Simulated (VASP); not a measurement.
Computed with PBEsol GGA, VASP's PBE PAW potentials (set 64) (plane waves; VASP). Each cell was relaxed at this level, without spin-orbit coupling.

Question: Which of these comes out without a gap?
(A) BaTe, Fm-3m (225)
(B) Li2S, Fm-3m (225)
(C) Na, Im-3m (229)
(D) AlN, P6_3mc (186)

Answer: C, Na, Im-3m (229). The others have gaps of 1.40 eV (BaTe, Fm-3m (225)), 4.11 eV (AlN, P6_3mc (186)), 3.20 eV (Li2S, Fm-3m (225)).
